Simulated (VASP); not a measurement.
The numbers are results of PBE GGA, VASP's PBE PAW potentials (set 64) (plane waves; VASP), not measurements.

VASP input:

**INCAR**
```
# general
SYSTEM  = Ga31As32Si
PREC    = Normal
ENCUT   = 400
LREAL   = Auto
LASPH   = T
ISYM    = 0
NELECT  = 260.0

# electronic loop
EDIFF   = 1E-5
NELM    = 100
NELMIN  = 4
ALGO    = Fast
LMAXMIX = 4

# smearing
ISMEAR  = 0
SIGMA   = 0.05

# functional
GGA     = PE

# ions
IBRION  = 2
NSW     = 60
ISIF    = 2
EDIFFG  = -0.03

# output
LWAVE   = F
LCHARG  = F
```

**POSCAR**
```
Ga31As32Si
1.0
 11.5222104216   0.0000000000   0.0000000000
  0.0000000000  11.5222104216   0.0000000000
  0.0000000000   0.0000000000  11.5222104216
Ga As Si
31 32 1
Cart
  5.7611052108   0.0000000000   0.0000000000
  8.6416578162   2.8805526054   0.0000000000
  8.6416578162   0.0000000000   2.8805526054
  0.0000000000   0.0000000000   0.0000000000
  2.8805526054   2.8805526054   0.0000000000
  5.7611052108   5.7611052108   0.0000000000
  8.6416578162   8.6416578162   0.0000000000
  2.8805526054   0.0000000000   2.8805526054
  5.7611052108   2.8805526054   2.8805526054
  8.6416578162   5.7611052108   2.8805526054
  5.7611052108   0.0000000000   5.7611052108
  8.6416578162   2.8805526054   5.7611052108
  8.6416578162   0.0000000000   8.6416578162
  0.0000000000   5.7611052108   0.0000000000
  2.8805526054   8.6416578162   0.0000000000
  0.0000000000   2.8805526054   2.8805526054
  2.8805526054   5.7611052108   2.8805526054
  5.7611052108   8.6416578162   2.8805526054
  0.0000000000   0.0000000000   5.7611052108
  2.8805526054   2.8805526054   5.7611052108
  8.6416578162   8.6416578162   5.7611052108
  2.8805526054   0.0000000000   8.6416578162
  5.7611052108   2.8805526054   8.6416578162
  8.6416578162   5.7611052108   8.6416578162
  0.0000000000   8.6416578162   2.8805526054
  0.0000000000   5.7611052108   5.7611052108
  2.8805526054   8.6416578162   5.7611052108
  0.0000000000   2.8805526054   8.6416578162
  2.8805526054   5.7611052108   8.6416578162
  5.7611052108   8.6416578162   8.6416578162
  0.0000000000   8.6416578162   8.6416578162
  7.2013815135   1.4402763027   1.4402763027
 10.0819341189   4.3208289081   1.4402763027
 10.0819341189   1.4402763027   4.3208289081
  1.4402763027   1.4402763027   1.4402763027
  4.3208289081   4.3208289081   1.4402763027
  7.2013815135   7.2013815135   1.4402763027
 10.0819341189  10.0819341189   1.4402763027
  4.3208289081   1.4402763027   4.3208289081
  7.2061401864   4.3684732482   4.3613409999
 10.0819341189   7.2013815135   4.3208289081
  7.2013815135   1.4402763027   7.2013815135
 10.0819341189   4.3208289081   7.2013815135
 10.0819341189   1.4402763027  10.0819341189
  1.4402763027   7.2013815135   1.4402763027
  4.3208289081  10.0819341189   1.4402763027
  1.4402763027   4.3208289081   4.3208289081
  4.3316136971   7.2208425269   4.3249423372
  7.2013815135  10.0819341189   4.3208289081
  1.4402763027   1.4402763027   7.2013815135
  4.3332037621   4.3685884703   7.2182615518
  7.1771157384   7.1596250229   7.2191141953
 10.0819341189  10.0819341189   7.2013815135
  4.3208289081   1.4402763027  10.0819341189
  7.2013815135   4.3208289081  10.0819341189
 10.0819341189   7.2013815135  10.0819341189
  1.4402763027  10.0819341189   4.3208289081
  1.4402763027   7.2013815135   7.2013815135
  4.3208289081  10.0819341189   7.2013815135
  1.4402763027   4.3208289081  10.0819341189
  4.3208289081   7.2013815135  10.0819341189
  7.2013815135  10.0819341189  10.0819341189
  1.4402763027  10.0819341189  10.0819341189
  5.7556897719   5.7330140618   5.8004305150
```

**KPOINTS**
```
Automatic mesh
0
Gamma
1 1 1
0 0 0
```

POTCAR, in this order: Ga As Si (PBE.64 set). Program: vasp_gam.

The cell is charged, with a uniform compensating background. The supercell is sampled at Γ alone, which is coarse: total energies, pressure and levels can be off, energies of defects by several tenths of an eV.

Estimate the energy per atom (σ→0).

```
Property                                Value
---------------------  ----------------------
energy per atom (σ→0)  -380.3 kJ/mol of atoms
```

OSZICAR:
```
...
RMM:   5    -0.252304286394E+03   -0.48102E-05   -0.58151E-05   257   0.147E-02
   7 F= -.25230429E+03 E0= -.25227453E+03  d E =-.515081E-02
       N       E                     dE             d eps       ncg     rms          rms(c)
DAV:   1    -0.252305906061E+03   -0.16245E-02   -0.73646E-02   337   0.507E-01    0.957E-02
RMM:   2    -0.252306216462E+03   -0.31040E-03   -0.40017E-03   326   0.117E-01    0.322E-02
RMM:   3    -0.252306271697E+03   -0.55235E-04   -0.63987E-04   337   0.477E-02    0.182E-02
RMM:   4    -0.252306276155E+03   -0.44581E-05   -0.95928E-05   318   0.188E-02
   8 F= -.25230628E+03 E0= -.25227614E+03  d E =-.198976E-02
```

The cell is a supercell with a defect, built from GaAs (zinc blende): Si_Ga, charge -3. Silicon on a gallium site is a shallow donor, so the added electrons sit in the host's conduction band, with partly filled levels, and not in a level bound to the defect: this is no stable charge state of it. The run is not spin-polarised, so no state with unpaired spins was tried.
